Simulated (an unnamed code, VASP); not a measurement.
# Cross-check of NaCoF3 (perovskite prototype) between VASP and the unnamed code

Aim: how closely do two programs agree when they are given the same cell, functional and k mesh? The cell is invented: As first built, before any earlier steps moved the atoms or strained the cell (in the runner's words): perovskite prototype, lattice guessed from radii. It may not be a known or stable phase. The cell is taken from a series of runs on this material, whose earlier steps may have relaxed, scaled, displaced or heated it; both programs get it as it stands.

Main program and level: unnamed code; plane waves, with VASP 6.6.1 beside it; PBEsol, DFT+U.

## (1) Starting point

The structure is cubic, space group Pm-3m (No. 221). Conventional cell: a = 4.030 Å, b = 4.030 Å, c = 4.030 Å, α = 90.00°, β = 90.00°, γ = 90.00°. Nearest to Na lie 12 F at 2.85 Å. Co has 6 F at 2.02 Å nearest. Nearest to F lie 2 Co at 2.02 Å and 4 Na at 2.85 Å. As first built, before any earlier steps moved the atoms or strained the cell (in the runner's words): perovskite prototype, lattice guessed from radii. Farther neighbours and most contacts between anions are not listed.

## (2) VASP: relaxation of cell and atoms, PBEsol, DFT+U

The relaxed volume is the usual yardstick between codes: in a stiff, nearly cubic crystal its relative difference is about their pressure difference at one cell divided by the bulk modulus.

Lines of VASP's logs that name or quote its potential files are left out.

Input file INCAR:

```
SYSTEM = NaCoF3
PREC = Accurate ; ENCUT = 600
EDIFF = 1E-6 ; ISMEAR = -1
SIGMA = 0.05 ; LREAL = .FALSE.
LASPH = .TRUE. ; NELM = 150
ALGO = Normal ; ISIF = 3
LWAVE = .FALSE. ; LCHARG = .FALSE.
ISPIN = 2 ; MAGMOM = 0 3 0 0 0
LORBIT = 11 ; LMAXMIX = 4
LDAU = .TRUE. ; LDAUTYPE = 2
LDAUL = -1 2 -1 ; LDAUU = 0 3.15 0
LDAUJ = 0 0 0 ; LDAUPRINT = 1
GGA = PS ; IBRION = 2
NSW = 60 ; EDIFFG = -0.01
```

Input file POSCAR:

```
NaCoF3
1.0
    4.0300000000      0.0000000000      0.0000000000
    0.0000000000      4.0300000000      0.0000000000
    0.0000000000      0.0000000000      4.0300000000
Na Co F
1 1 3
Direct
    0.5000000000      0.5000000000      0.5000000000
    0.0000000000      0.0000000000      0.0000000000
    0.5000000000      0.0000000000      0.0000000000
    0.0000000000      0.5000000000      0.0000000000
    0.0000000000      0.0000000000      0.5000000000
```

Input file KPOINTS:

```
Automatic mesh
0
G
  6 6 6
  0 0 0
```

The projector-augmented-wave data sets are Na_pv, Co and F (PBE family, release 64).

Launch:

```bash
$ mpirun -np 1 vasp_std > vasp.out
```

Numbers of over 12 decimals in the logs are rounded to 6 here.

The log of the run:

```text
[banner, memory and clock lines left out]
POSCAR found type information on POSCAR NaCoF
 POSCAR found :  3 types and       5 ions
|                                                                             |
|                                                                             |
|     You enforced a specific xc type in the INCAR file but a different       |
|     [... a line on the potential file left out ...]
|     I HOPE YOU KNOW WHAT YOU ARE DOING!                                     |
|                                                                             |

 LDA part: xc-table for (Slater+PW92), standard interpolation
 POSCAR, INCAR and KPOINTS ok, starting setup
 FFT: planning ... GRIDC
 FFT: planning ... GRID_SOFT
 FFT: planning ... GRID
 WAVECAR not read
 entering main loop
N       E                     dE             d eps       ncg     rms          rms(c)
DAV:   1     0.442309017714E+03    0.44231E+03   -0.20700E+04  1920   0.198E+03
DAV:   2     0.244971704134E+02   -0.41781E+03   -0.39369E+03  2152   0.499E+02
DAV:   3    -0.244535076612E+02   -0.48951E+02   -0.48258E+02  2224   0.182E+02
DAV:   4    -0.257375175852E+02   -0.12840E+01   -0.12824E+01  2312   0.316E+01
DAV:   5    -0.257755882488E+02   -0.38071E-01   -0.38068E-01  2328   0.498E+00    0.168E+01
DAV:   6    -0.236235121848E+02    0.21521E+01   -0.22900E+01  2176   0.558E+01    0.184E+01
DAV:   7    -0.235716678986E+02    0.51844E-01   -0.21053E+00  2248   0.303E+01    0.950E+00
DAV:   8    -0.235818512669E+02   -0.10183E-01   -0.39993E-01  2384   0.726E+00    0.578E+00
DAV:   9    -0.235904096279E+02   -0.85584E-02   -0.45403E-02  2520   0.425E+00    0.727E-01
DAV:  10    -0.235888284052E+02    0.15812E-02   -0.20110E-02  2576   0.268E+00    0.180E-01
DAV:  11    -0.235895802848E+02   -0.75188E-03   -0.43023E-03  2640   0.797E-01    0.117E-01
DAV:  12    -0.235896470519E+02   -0.66767E-04   -0.42516E-04  2536   0.298E-01    0.603E-02
DAV:  13    -0.235896671440E+02   -0.20092E-04   -0.24349E-04  2712   0.272E-01    0.257E-02
DAV:  14    -0.235896668359E+02    0.30810E-06   -0.41992E-05  2472   0.742E-02    0.139E-02
DAV:  15    -0.235896661897E+02    0.64619E-06   -0.15603E-05  2728   0.602E-02    0.391E-03
DAV:  16    -0.235896663228E+02   -0.13315E-06   -0.10595E-06  1224   0.914E-03
   1 F= -.23589666E+02 E0= -.23569167E+02  d E =-.235897E+02  mag=     3.0000
       N       E                     dE             d eps       ncg     rms          rms(c)
DAV:   1    -0.244741002536E+02   -0.88443E+00   -0.16710E+01  2136   0.456E+01    0.740E+00
DAV:   2    -0.236889223392E+02    0.78518E+00   -0.29779E+00  2144   0.138E+01    0.210E+00
DAV:   3    -0.236515442431E+02    0.37378E-01   -0.19032E-01  2120   0.950E+00    0.154E+00
DAV:   4    -0.236400262074E+02    0.11518E-01   -0.16557E-02  2216   0.207E+00    0.950E-01
DAV:   5    -0.236371615720E+02    0.28646E-02   -0.20970E-03  2368   0.658E-01    0.225E-01
DAV:   6    -0.236363341721E+02    0.82740E-03   -0.27904E-04  2800   0.300E-01    0.470E-02
DAV:   7    -0.236363199469E+02    0.14225E-04   -0.70310E-05  2592   0.116E-01    0.289E-02
DAV:   8    -0.236363186758E+02    0.12710E-05   -0.14262E-05  2416   0.573E-02    0.129E-02
DAV:   9    -0.236363201798E+02   -0.15040E-05   -0.28037E-06  2024   0.201E-02    0.594E-03
DAV:  10    -0.236363203783E+02   -0.19854E-06   -0.18324E-07  1048   0.119E-02
   2 F= -.23636320E+02 E0= -.23617354E+02  d E =-.466541E-01  mag=     3.0000
       N       E                     dE             d eps       ncg     rms          rms(c)
DAV:   1    -0.236517956806E+02   -0.15476E-01   -0.30113E-01  2144   0.623E+00    0.985E-01
DAV:   2    -0.236379126860E+02    0.13883E-01   -0.51395E-02  2168   0.184E+00    0.290E-01
DAV:   3    -0.236372185037E+02    0.69418E-03   -0.35857E-03  2104   0.136E+00    0.219E-01
DAV:   4    -0.236370203319E+02    0.19817E-03   -0.29318E-04  2176   0.258E-01    0.131E-01
DAV:   5    -0.236369640069E+02    0.56325E-04   -0.43649E-05  2408   0.956E-02    0.320E-02
DAV:   6    -0.236369492907E+02    0.14716E-04   -0.39097E-06  2232   0.435E-02    0.623E-03
DAV:   7    -0.236369492133E+02    0.77340E-07   -0.14717E-06  1144   0.172E-02
   3 F= -.23636949E+02 E0= -.23618187E+02  d E =-.472829E-01  mag=     3.0000
[... lines that VASP prints between these steps are left out, but for these:]
 reached required accuracy - stopping structural energy minimisation
```

Hardware: 1 MPI rank of an x86-64 processor (model not recorded), shared host.

OUTCAR, selected parts (step 2):

```text
 ion  position               nearest neighbor table
   1  0.500  0.500  0.500-
   2  0.000  0.000  0.000-   3 2.02   4 2.02   5 2.02   5 2.02   4 2.02   3 2.02
   3  0.500  0.000  0.000-   2 2.02   2 2.02
   4  0.000  0.500  0.000-   2 2.02   2 2.02
   5  0.000  0.000  0.500-   2 2.02   2 2.02

The overall configuration has the point symmetry O_h .

----------------------------------------------------------------------------------------

  volume of cell :      65.4508

  direct lattice vectors                    reciprocal lattice vectors
     4.030000000  0.000000000  0.000000000     0.248138958  0.000000000  0.000000000
     0.000000000  4.030000000  0.000000000     0.000000000  0.248138958  0.000000000
     0.000000000  0.000000000  4.030000000     0.000000000  0.000000000  0.248138958

 Following reciprocal coordinates:
            Coordinates               Weight
  0.000000  0.000000  0.000000      1.000000
  0.166667  0.000000  0.000000      6.000000
  0.333333  0.000000  0.000000      6.000000
  0.500000  0.000000  0.000000      3.000000
  0.166667  0.166667  0.000000     12.000000
  0.333333  0.166667  0.000000     24.000000
  0.500000  0.166667  0.000000     12.000000
  0.333333  0.333333  0.000000     12.000000
  0.500000  0.333333  0.000000     12.000000
[...]
11      -2.8335      1.00000
     12      -2.1856      1.00000
     13      -1.7529      1.00000
     14      -1.5122      1.00000
     15      -1.4262      1.00000
     16       2.3180      0.99945
     17       2.7025      0.45494
     18       2.7238      0.35269
     19       5.4726      0.00000
     20       6.0734      0.00000
     21       8.3031      0.00000
     22       8.9351      0.00000
     23      12.8500      0.00000
     24      12.9606      0.00000

 k-point    14 :       0.3333    0.3333    0.1667
  band No.  band energies     occupation
      1     -21.0746      1.00000
      2     -20.9940      1.00000
      3     -20.9555      1.00000
      4     -20.7233      1.00000
      5     -20.5283      1.00000
      6     -20.5207      1.00000
      7      -4.5115      1.00000
      8      -3.3353      1.00000
      9      -3.2496      1.00000
     10      -3.2299      1.00000
     11      -2.6858      1.00000
     12      -2.6653      1.00000
     13      -1.5646      1.00000
     14      -1.5495      1.00000
     15      -1.2145      1.00000
     16       2.5693      0.92295
     17       2.5926      0.88257
     18       2.7733      0.16835
     19       5.6628      0.00000
     20       6.3599      0.00000
     21       7.9280      0.00000
     22      10.7454      0.00000
     23      10.7867      0.00000
     24      12.8112      0.00000

 k-point    15 :       0.5000    0.3333    0.1667
  band No.  band energies     occupation
      1     -21.0503      1.00000
      2     -21.0006      1.00000
      3     -20.9523      1.00000
      4     -20.6820      1.00000
      5     -20.5632      1.00000
      6     -20.5247      1.00000
      7      -4.6466      1.00000
      8      -3.5048      1.00000
      9      -3.2033      1.00000
     10      -3.1339      1.00000
     11      -2.9281      1.00000
     12      -2.6619      1.00000
     13      -1.6136      1.00000
     14      -1.5451      1.00000
     15      -1.1337      1.00000
     16       2.5833      0.90045
     17       2.7150      0.39379
     18       2.8795      0.02365
     19       5.6890      0.00000
     20       6.5897      0.00000
     21       8.8726      0.00000
     22       9.5875      0.00000
     23      11.2732      0.00000
     24      12.5309      0.00000

 k-point    16 :       0.5000    0.5000    0.1667
  band No.  band energies     occupation
      1     -21.0108      1.00000
      2     -21.0108      1.00000
      3     -20.9514      1.00000
      4     -20.6709      1.00000
      5     -20.5526      1.00000
      6     -20.5526      1.00000
      7      -4.8060      1.00000
      8      -3.6677      1.00000
      9      -3.1267      1.00000
     10      -3.0509      1.00000
     11      -2.9223      1.00000
     12      -2.9223      1.00000
     13      -1.5956      1.00000
     14      -1.5956      1.00000
     15      -1.0066      1.00000
     16       2.7168      0.38512
     17       2.7170      0.38441
     18       2.9724      0.00376
     19       5.7259      0.00000
     20       6.8814      0.00000
     21       9.5526      0.00000
     22      10.2302      0.00000
     23      10.2302      0.00000
     24      11.6982      0.00000

------------------------ aborting loop because EDIFF is reached ----------------------------------------

  FORCE on cell =-STRESS in cart. coord.  units (eV):
  Direction    XX          YY          ZZ          XY          YZ          ZX
  --------------------------------------------------------------------------------------
  augment   253.10213   253.10213   253.10213    -0.00000    -0.00000     0.00000
  -------------------------------------------------------------------------------------
  Total        0.0272629      0.0272629      0.0272629      0.0000000      0.0000000     -0.0000000
  in kB        0.7054524      0.7054524      0.7054524      0.0000000      0.0000000     -0.0000000
  external PRESSURE =       0.7054524 kB  Pullay stress =       0.0000000 kB

 VOLUME and BASIS-vectors are now :
 -----------------------------------------------------------------------------
  energy-cutoff  :      600.00
  volume of cell :       61.92
      direct lattice vectors                 reciprocal lattice vectors
     3.956138546 -0.000000000  0.000000000     0.252771734 -0.000000000 -0.000000000
     0.000000000  3.956138546 -0.000000000     0.000000000  0.252771734  0.000000000
     0.000000000 -0.000000000  3.956138546    -0.000000000  0.000000000  0.252771734

 POSITION                                       TOTAL-FORCE (eV/Angst)
 -----------------------------------------------------------------------------------
      1.97807      1.97807      1.97807         0.000000     -0.000000      0.000000
      0.00000      0.00000      0.00000        -0.000000      0.000000      0.000000
      1.97807     -0.00000      0.00000        -0.000000      0.000000      0.000000
      0.00000      1.97807     -0.00000        -0.000000      0.000000      0.000000
      0.00000     -0.00000      1.97807        -0.000000     -0.000000      0.000000
 -----------------------------------------------------------------------------------
    total drift:                                0.000000      0.000000     -0.000000

  FREE ENERGIE OF THE ION-ELECTRON SYSTEM (eV)
  ---------------------------------------------------
  free  energy   TOTEN  =       -23.6369492133 eV

  energy  without entropy=      -23.5994243430  energy(sigma->0) =      -23.61818678

 reached required accuracy - stopping structural energy minimisation

 total charge
# of ion       s       p       d       tot
------------------------------------------
    1        0.019   5.963   0.000   5.982
    2        0.291   0.404   7.190   7.885
    3        1.725   4.361   0.000   6.086
    4        1.725   4.361   0.000   6.086
    5        1.725   4.361   0.000   6.086
--------------------------------------------------
tot          5.484  19.451   7.190  32.125

 magnetization (x)
# of ion       s       p       d       tot
------------------------------------------
    1       -0.000  -0.000   0.000  -0.000
    2        0.016   0.017   2.740   2.773
    3        0.006   0.070   0.000   0.076
    4        0.006   0.070   0.000   0.076
    5        0.006   0.070   0.000   0.076
--------------------------------------------------
tot          0.034   0.226   2.740   3.000

[... 4 further parts left out ...]
```

CONTCAR:

```
NaCoF3
   1.00000000000000
     3.9561385461131406   -0.0000000000000000    0.0000000000000000
     0.0000000000000000    3.9561385461131406   -0.0000000000000000
     0.0000000000000000   -0.0000000000000000    3.9561385461131402
  Na              Co              F
     1     1     3
Direct
     0.5000000000000000    0.5000000000000000    0.5000000000000000
     0.0000000000000000    0.0000000000000000    0.0000000000000000
     0.5000000000000000    0.0000000000000000    0.0000000000000000
     0.0000000000000000    0.5000000000000000    0.0000000000000000
     0.0000000000000000    0.0000000000000000    0.5000000000000000
```

(Continued in part 2 of 2.)

[Lines on the potential files, build, host, timing and source positions are cut from VASP's logs without a mark.]

[Logs are printed without paths, hosts, clocks, repeated set-up lines and the standing remarks that a program may print on its own settings, such as how far it seeks lower states.]

[Hosts, paths, dates, database ids (printed as entryN), source tags and the programs' standing remarks are cut or masked in the printed files.]

[VASP runs that did not converge can be left out without a line of their own.]
